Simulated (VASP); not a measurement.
Energy against volume of Na$_{2}$S (antifluorite). All values below come from rev-vdW-DF2, VASP's PBE PAW potentials (set 64) (plane waves; VASP 6.6.1). Run with 520 eV cut-off, 6×6×6 Γ-centred mesh, Gaussian smearing of 0.050 eV, potentials Na_pv S.

| V (Å³/atom) | E (eV/atom) |
|---|---|
| 21.738 | -1.63127 |
| 22.432 | -1.63784 |
| 23.125 | -1.63994 |
| 23.819 | -1.63824 |

### Question
Fit these four points and predict the energy of the run at 24.513 Å³/atom.

### Answer
A cubic in V^(−2/3), the third-order Birch-Murnaghan form, passes through the four points with V0 = 23.14 Å³/atom and B0 = 29 GPa, and gives -1.6333 eV/atom there. The run gave -1.6333 eV/atom, +0.0 meV/atom from the fit; all five points give B0 = 29 GPa.

The compound is Na2S in the antifluorite structure. It was relaxed first.
